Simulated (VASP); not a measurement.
A 62-atom supercell of CdTe (zinc blende) holds Cd vacancy with a neighbouring Te vacancy in charge state -2. It is relaxed twice, with the total moment held at 0 and at 2 μB. Level of theory: PBE GGA, VASP's PBE PAW potentials (set 64) (plane waves; VASP). Run with PREC = Normal, LREAL = Auto, ISYM = 0, NELECT = 560.0, EDIFF = 1E-5, 400 eV cut-off, 1×1×1 Γ-centred mesh, Gaussian smearing of 0.050 eV, potentials Cd Te.

The cell is charged, with a uniform compensating background. The supercell is sampled at Γ alone, which is coarse: total energies, pressure and levels can be off, energies of defects by several tenths of an eV.

Which spin state lies lower, and by how much?

The state with 0 μB lies lower, by 0.97 eV.

The cell is a supercell with a defect, built from CdTe (zinc blende).
